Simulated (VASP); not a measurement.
Level of theory: PBE GGA, VASP's PBE PAW potentials (set 64) (plane waves; VASP 6.6.1).

VASP ran on this input.

### KPOINTS
```
K-points
0
Gamma
2 2 1
0 0 0
```

INCAR:
```
SYSTEM=ZrS2
PREC=Accurate; ENCUT=300; LREAL=.FALSE.
LASPH=.TRUE.
EDIFF=1E-6; NELM=100; ALGO=Normal
LMAXMIX=4
ISMEAR=0; SIGMA=0.1
GGA=PE
ISIF=2
LWAVE=.FALSE.; LCHARG=.FALSE.
```

POSCAR:
```
ZrS2
3.660
  1.0000000000   0.0000000000   0.0000000000
 -0.5000000000   0.8660254098   0.0000000000
  0.0000000000   0.0000000000   5.1174863388
Zr S
2 4
Cart
  0.0000000000   0.0000000000   1.7636597869
  0.0000000000   0.0000000000   3.3538265519
 -0.0000005000   0.5773505619   2.1612014781
  0.5000005000   0.2886748479   1.3661180956
 -0.0000005000   0.5773505619   3.7513682432
  0.5000005000   0.2886748479   2.9562848607
```

POTCAR, in this order: Zr_sv S (PBE.64 set). Program: vasp_std.

What VASP printed:

### OUTCAR
```
 ion  position               nearest neighbor table
   1  0.000  0.000  0.345-   3 2.57   4 2.57   4 2.57   3 2.57   4 2.57   3 2.57
   2  0.000  0.000  0.655-   5 2.57   6 2.57   6 2.57   5 2.57   6 2.57   5 2.57
   3  0.333  0.667  0.422-   1 2.57   1 2.57   1 2.57
   4  0.667  0.333  0.267-   1 2.57   1 2.57   1 2.57
   5  0.333  0.667  0.733-   2 2.57   2 2.57   2 2.57
   6  0.667  0.333  0.578-   2 2.57   2 2.57   2 2.57
  LATTYP: Found a hexagonal cell.
 ALAT       =     3.6600000000
 C/A-ratio  =     5.1174863388
 Subroutine PRICEL returns:
 Original cell was already a primitive cell.
 Subroutine GETGRP returns: Found 12 space group operations
The static configuration has the point symmetry D_3d.
The dynamic configuration has the point symmetry D_3d.
 Subroutine INISYM returns: Found 12 space group operations
 Subroutine IBZKPT returns following result:
 Found      2 irreducible k-points:

 Following reciprocal coordinates:
            Coordinates               Weight
  0.000000  0.000000  0.000000      1.000000
  0.500000  0.000000  0.000000      3.000000
   k-points           NKPTS =      2   k-points in BZ     NKDIM =      2   number of bands    NBANDS=     28
   number of dos      NEDOS =    301   number of ions     NIONS =      6
...
```

### OSZICAR
```
       N       E                     dE             d eps       ncg     rms          rms(c)
DAV:   1     0.310684022980E+03    0.31068E+03   -0.17945E+04   128   0.983E+02
DAV:   2    -0.103895787120E+02   -0.32107E+03   -0.31207E+03   136   0.294E+02
DAV:   3    -0.434947113994E+02   -0.33105E+02   -0.31947E+02   184   0.787E+01
DAV:   4    -0.458791490134E+02   -0.23844E+01   -0.23792E+01   152   0.192E+01
DAV:   5    -0.460110698429E+02   -0.13192E+00   -0.13191E+00   176   0.363E+00    0.233E+01
DAV:   6    -0.411066514855E+02    0.49044E+01   -0.17833E+01   112   0.192E+01    0.115E+01
DAV:   7    -0.409091180751E+02    0.19753E+00   -0.21468E+00   184   0.643E+00    0.486E+00
DAV:   8    -0.409170536379E+02   -0.79356E-02   -0.26778E-01   160   0.268E+00    0.102E+00
DAV:   9    -0.409155483165E+02    0.15053E-02   -0.41497E-02   144   0.934E-01    0.780E-01
DAV:  10    -0.409157853478E+02   -0.23703E-03   -0.35587E-03   176   0.316E-01    0.368E-01
DAV:  11    -0.409156211378E+02    0.16421E-03   -0.14583E-03   160   0.200E-01    0.133E-01
DAV:  12    -0.409155026588E+02    0.11848E-03   -0.56378E-04   152   0.119E-01    0.658E-02
DAV:  13    -0.409155234526E+02   -0.20794E-04   -0.54236E-05   160   0.356E-02    0.435E-02
DAV:  14    -0.409155846552E+02   -0.61203E-04   -0.31940E-05   136   0.267E-02    0.251E-02
DAV:  15    -0.409157382971E+02   -0.15364E-03   -0.42634E-05   120   0.242E-02    0.965E-03
DAV:  16    -0.409159047966E+02   -0.16650E-03   -0.19234E-05   112   0.170E-02    0.172E-02
DAV:  17    -0.409159532082E+02   -0.48412E-04   -0.26899E-06   112   0.819E-03    0.842E-03
DAV:  18    -0.409159854874E+02   -0.32279E-04   -0.27757E-06   104   0.758E-03    0.402E-03
DAV:  19    -0.409159958744E+02   -0.10387E-04   -0.60873E-07    88   0.378E-03    0.204E-03
DAV:  20    -0.409159985137E+02   -0.26393E-05   -0.16509E-07    80   0.178E-03    0.662E-04
DAV:  21    -0.409159991857E+02   -0.67207E-06   -0.64963E-08    80   0.961E-04
   1 F= -.40915999E+02 E0= -.40915999E+02  d E =-.306475E-08
```

### OUTCAR
```
------------------------ aborting loop because EDIFF is reached ----------------------------------------
  FORCE on cell =-STRESS in cart. coord.  units (eV):
  Direction    XX          YY          ZZ          XY          YZ          ZX
  --------------------------------------------------------------------------------------
  Total        5.5368770      5.5368771     -1.1654193      0.0000000      0.0000000      0.0000000
  in kB       40.8267563     40.8267568     -8.5933443      0.0000000      0.0000000      0.0000000
  external PRESSURE =      24.3533896 kB  Pullay stress =       0.0000000 kB
  volume of cell :      217.29
      direct lattice vectors                 reciprocal lattice vectors
     3.660000000  0.000000000  0.000000000     0.273224044  0.157745974  0.000000000
    -1.830000000  3.169653000  0.000000000     0.000000000  0.315491948  0.000000000
     0.000000000  0.000000000 18.730000000     0.000000000  0.000000000  0.053390283
 POSITION                                       TOTAL-FORCE (eV/Angst)
 -----------------------------------------------------------------------------------
      0.00000      0.00000      6.45499        -0.000000      0.000000     -0.011645
      0.00000      0.00000     12.27501        -0.000000     -0.000000      0.011645
     -0.00000      2.11310      7.91000        -0.000000      0.000000     -0.464608
      1.83000      1.05655      4.99999        -0.000000      0.000000      0.245729
     -0.00000      2.11310     13.73001         0.000000     -0.000000     -0.245729
      1.83000      1.05655     10.82000         0.000000     -0.000000      0.464608
 -----------------------------------------------------------------------------------
    total drift:                                0.000000      0.000000      0.000000
  FREE ENERGIE OF THE ION-ELECTRON SYSTEM (eV)
  ---------------------------------------------------
  free  energy   TOTEN  =       -40.9159991857 eV

  energy  without entropy=      -40.9159991827  energy(sigma->0) =      -40.91599918
```
(Selected blocks of OUTCAR.)

At this cut-off the stress carries a Pulay error, which pulls relaxed volumes low. The cell holds a wide vacuum, so values per volume refer to the whole cell.

The cell is a sheet with vacuum, built from a generated structure.
